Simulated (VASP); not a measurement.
Output of a VASP run:

### OSZICAR
```
       N       E                     dE             d eps       ncg     rms          rms(c)
DAV:   1     0.409557033815E+02    0.40956E+02   -0.29316E+03  1520   0.660E+02
DAV:   2     0.125808406813E+01   -0.39698E+02   -0.39176E+02  1680   0.131E+02
DAV:   3    -0.875594040294E+00   -0.21337E+01   -0.21229E+01  2048   0.342E+01
DAV:   4    -0.930755666912E+00   -0.55162E-01   -0.55046E-01  2512   0.481E+00
DAV:   5    -0.931082942843E+00   -0.32728E-03   -0.32727E-03  2336   0.276E-01    0.116E+00
DAV:   6    -0.930758475667E+00    0.32447E-03   -0.21602E-03  2472   0.308E-01    0.697E-01
DAV:   7    -0.931705083463E+00   -0.94661E-03   -0.29728E-03  1928   0.371E-01    0.434E-02
DAV:   8    -0.931814118011E+00   -0.10903E-03   -0.90583E-05  2280   0.858E-02    0.186E-02
DAV:   9    -0.931832195543E+00   -0.18078E-04   -0.18226E-05  2240   0.384E-02    0.551E-03
DAV:  10    -0.931831637014E+00    0.55853E-06   -0.23716E-06  2376   0.104E-02
   1 F= -.93183164E+00 E0= -.93082180E+00  d E =-.201967E-02
```

### OUTCAR
```
------------------------ aborting loop because EDIFF is reached ----------------------------------------
  FORCE on cell =-STRESS in cart. coord.  units (eV):
  Direction    XX          YY          ZZ          XY          YZ          ZX
  --------------------------------------------------------------------------------------
  Total       -0.0309433     -0.0224001     -0.0296012      0.0000000      0.0000000      0.0000000
  in kB       -0.5493835     -0.3977026     -0.5255550      0.0000000      0.0000000      0.0000000
  external PRESSURE =      -0.4908803 kB  Pullay stress =       0.0000000 kB
  volume of cell :       90.24
      direct lattice vectors                 reciprocal lattice vectors
    -2.807341000  2.883192000  2.787231000     0.000000000  0.173418905  0.179389509
     2.807341000 -2.883192000  2.787231000     0.178104477  0.000000000  0.179389509
     2.807341000  2.883192000 -2.787231000     0.178104477  0.173418905  0.000000000
 POSITION                                       TOTAL-FORCE (eV/Angst)
 -----------------------------------------------------------------------------------
      0.00000      0.00000      0.00000         0.000000     -0.000000     -0.000000
 -----------------------------------------------------------------------------------
    total drift:                                0.000000      0.000000     -0.000000
  FREE ENERGIE OF THE ION-ELECTRON SYSTEM (eV)
  ---------------------------------------------------
  free  energy   TOTEN  =        -0.9318316370 eV

  energy  without entropy=       -0.9298119700  energy(sigma->0) =       -0.93082180
```
(Selected blocks of OUTCAR.)

File POSCAR:
```
Rb
1
   -2.8073410000     2.8831920000     2.7872310000
    2.8073410000    -2.8831920000     2.7872310000
    2.8073410000     2.8831920000    -2.7872310000
Rb
1
Direct
  0.0000000000   0.0000000000   0.0000000000
```

Q: Reconstruct the remaining input files.

A: This is not unique; one that fits is the input of the run itself, PBE GGA, plane waves, VASP's PBE PAW potentials (set 64).

INCAR:
```
# general
SYSTEM  = Rb
PREC    = Accurate
ENCUT   = 400
LREAL   = .FALSE.   # projection in real space or not
LASPH   = .TRUE.   # aspherical one-centre terms
NELECT  = 8.98

# electronic loop
EDIFF   = 1E-6   # SCF stop (eV)
NELM    = 100   # most electronic steps
ALGO    = Normal   # blocked Davidson
LMAXMIX = 4   # l cut-off of mixed one-centre charges

# smearing
ISMEAR  = 0   # Gaussian
SIGMA   = 0.05

# functional
GGA     = PE   # PBE

# ions
ISIF    = 2   # forces and stress, cell fixed

# output
LWAVE   = .FALSE.
LCHARG  = .FALSE.
```

File KPOINTS:
```
Automatic mesh
0
Gamma
 8 8 8
```

POTCAR, in this order: Rb_sv (PBE.64 set). Program: vasp_std.

The cell is charged, with a uniform compensating background.

The compound is Rb in the bcc structure. The cell was not relaxed at this level, and the lattice is strained from cubic to body-centred orthorhombic (Immm). The run is one of a series of settings (ISMEAR = 0, NELECT = 8.98, SIGMA = 0.05 against the base run), some of them coarse on purpose.
